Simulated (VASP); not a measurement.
Data:

```
CELL_PARAMETERS angstrom
      1.47500    -2.55477     0.00000
      1.47500     2.55477     0.00000
      0.00000     0.00000     4.68000
ATOMIC_POSITIONS crystal
  Ti 0.36423 0.71713 0.25000
  Ti 0.66667 0.33333 0.75000
```

Level of theory: PBE GGA, VASP's PBE PAW potentials (set 64) (plane waves; VASP 6.6.1). Numerical set-up: 400 eV cut-off, 11×11×6 Γ-centred mesh, first-order Methfessel-Paxton smearing of 0.10 eV, potentials Ti_sv.

**Question.** The ions are relaxed. Give the cell that the relaxation ends in.

**Answer.** 
```
CELL_PARAMETERS angstrom
      1.47500    -2.55477     0.00000
      1.47500     2.55477     0.00000
      0.00000     0.00000     4.68000
ATOMIC_POSITIONS crystal
  Ti 0.34899 0.69140 0.25000
  Ti 0.68190 0.35906 0.75000
```
Space group P6_3/mmc (194), at a tolerance of 0.03 Å.

**Question.** How much energy does the relaxation gain?

**Answer.** The energy (σ→0) changes by -6.8 meV/atom, in 5 ionic steps.

The compound is Ti in the hcp structure. In the starting cell atoms are displaced from their ideal sites. This run relaxes the ions in a fixed cell. Symmetry was kept, so distortions that lower it aren't found.
